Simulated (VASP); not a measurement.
These are PBE GGA with spin-orbit coupling, VASP's PBE PAW potentials (set 64) (plane waves; VASP) values and carry that method's errors.

VASP ran on this input.

INCAR:
```
# general
SYSTEM    =TlCl
PREC      =Accurate
ENCUT     =400
LREAL     =.False.
LASPH     =.True.   # aspherical one-centre terms

# electronic loop
EDIFF     =1E-6   # SCF stop (eV)
NELM      =100   # most electronic steps
ALGO      =Normal   # blocked Davidson
LMAXMIX   =4   # l cut-off of mixed one-centre charges

# smearing
ISMEAR    =0   # Gaussian
SIGMA     =0.05

# functional
GGA       =PE
GGA_COMPAT=.False.

# spin
MAGMOM    =6*0
LSORBIT   =.True.

# output
LWAVE     =.False.
LCHARG    =.False.
```

POSCAR:
```
TlCl
1
    3.8932625248     0.0000000000    -0.0000000000
    0.0000000000     3.8932625248     0.0000000000
   -0.0000000000    -0.0000000000     3.8932625248
Tl Cl
1 1
Direct
  0.0000000000   0.0000000000   0.0000000000
  0.5000000000   0.5000000000   0.5000000000
```

### KPOINTS_OPT
```
k-points along high-symmetry lines
8
Line-mode
Reciprocal
  0.000000   0.000000   0.000000 ! GAMMA
  0.000000   0.500000   0.000000 ! X

  0.000000   0.500000   0.000000 ! X
  0.500000   0.500000   0.000000 ! M

  0.500000   0.500000   0.000000 ! M
  0.000000   0.000000   0.000000 ! GAMMA

  0.000000   0.000000   0.000000 ! GAMMA
  0.500000   0.500000   0.500000 ! R

  0.500000   0.500000   0.500000 ! R
  0.000000   0.500000   0.000000 ! X

  0.500000   0.500000   0.500000 ! R
  0.500000   0.500000   0.000000 ! M
```

KPOINTS:
```
Automatic mesh
0
Gamma
6 6 6
0 0 0
```

POTCAR, in this order: Tl_d Cl (PBE.64 set). Program: vasp_ncl.

Output of the run:

### OUTCAR
```
 ion  position               nearest neighbor table
   1  0.000  0.000  0.000-   2 3.37   2 3.37   2 3.37   2 3.37   2 3.37   2 3.37   2 3.37   2 3.37
  LATTYP: Found a simple cubic cell.
 ALAT       =     3.8932625248
 Subroutine PRICEL returns:
 Original cell was already a primitive cell.
 Subroutine GETGRP returns: Found 48 space group operations
The static configuration has the point symmetry O_h .
The dynamic configuration has the point symmetry O_h .
The overall configuration has the point symmetry O_h .
 Subroutine INISYM returns: Found 48 space group operations
 Subroutine IBZKPT returns following result:
 Found     20 irreducible k-points:

 Following reciprocal coordinates:
            Coordinates               Weight
  0.000000  0.000000  0.000000      1.000000
  0.166667  0.000000  0.000000      6.000000
  0.333333  0.000000  0.000000      6.000000
  0.500000  0.000000  0.000000      3.000000
  0.166667  0.166667  0.000000     12.000000
  0.333333  0.166667  0.000000     24.000000
  0.500000  0.166667  0.000000     12.000000
  0.333333  0.333333  0.000000     12.000000
  0.500000  0.333333  0.000000     12.000000
...
```

File OSZICAR:
```
       N       E                     dE             d eps       ncg     rms          rms(c)
DAV:   1     0.983306988169E+02    0.98331E+02   -0.85992E+03  1184   0.102E+03
DAV:   2    -0.110400864509E+01   -0.99435E+02   -0.96176E+02  1332   0.245E+02
DAV:   3    -0.657367190542E+01   -0.54697E+01   -0.54403E+01  1264   0.503E+01
DAV:   4    -0.662883093467E+01   -0.55159E-01   -0.55134E-01  1232   0.599E+00
DAV:   5    -0.662969967201E+01   -0.86874E-03   -0.86872E-03  1252   0.764E-01    0.359E+00
DAV:   6    -0.621982995329E+01    0.40987E+00   -0.66883E-01  1248   0.529E+00    0.236E+00
DAV:   7    -0.619450157357E+01    0.25328E-01   -0.17597E-01  1188   0.216E+00    0.163E+00
DAV:   8    -0.619326610108E+01    0.12355E-02   -0.11825E-02  1236   0.665E-01    0.892E-01
DAV:   9    -0.619308066118E+01    0.18544E-03   -0.64341E-03  1152   0.695E-01    0.204E-01
DAV:  10    -0.619293696674E+01    0.14369E-03   -0.11014E-03  1196   0.208E-01    0.746E-02
DAV:  11    -0.619307820042E+01   -0.14123E-03   -0.23911E-04  1164   0.106E-01    0.182E-02
DAV:  12    -0.619307717215E+01    0.10283E-05   -0.31192E-05  1252   0.353E-02    0.596E-03
DAV:  13    -0.619307843869E+01   -0.12665E-05   -0.58624E-06  1060   0.122E-02    0.689E-03
DAV:  14    -0.619307786306E+01    0.57563E-06   -0.61462E-07   688   0.637E-03
   1 F= -.61930779E+01 E0= -.61930779E+01  d E =-.196092E-11  mag=    -0.0000    -0.0000    -0.0000
       N       E                     dE             ncg
       N       E                     dE             ncg
       N       E                     dE             ncg
```

OUTCAR:
```
------------------------ aborting loop because EDIFF is reached ----------------------------------------
  FORCE on cell =-STRESS in cart. coord.  units (eV):
  Direction    XX          YY          ZZ          XY          YZ          ZX
  --------------------------------------------------------------------------------------
  Total       -0.0352245     -0.0352245     -0.0352245      0.0000000      0.0000000     -0.0000000
  in kB       -0.9563437     -0.9563437     -0.9563437      0.0000000      0.0000000     -0.0000000
  external PRESSURE =      -0.9563437 kB  Pullay stress =       0.0000000 kB
  volume of cell :       59.01
      direct lattice vectors                 reciprocal lattice vectors
     3.893262525  0.000000000  0.000000000     0.256853987  0.000000000  0.000000000
     0.000000000  3.893262525  0.000000000     0.000000000  0.256853987  0.000000000
     0.000000000  0.000000000  3.893262525     0.000000000  0.000000000  0.256853987
  FREE ENERGIE OF THE ION-ELECTRON SYSTEM (eV)
  ---------------------------------------------------
  free  energy   TOTEN  =        -6.1930778631 eV

  energy  without entropy=       -6.1930778631  energy(sigma->0) =       -6.19307786

 Ion:    1  E_soc:     -0.3552533

 Ion:    2  E_soc:     -0.0041035
```
(Selected blocks of OUTCAR.)

The compound is TlCl in the CsCl type structure. It was relaxed first.
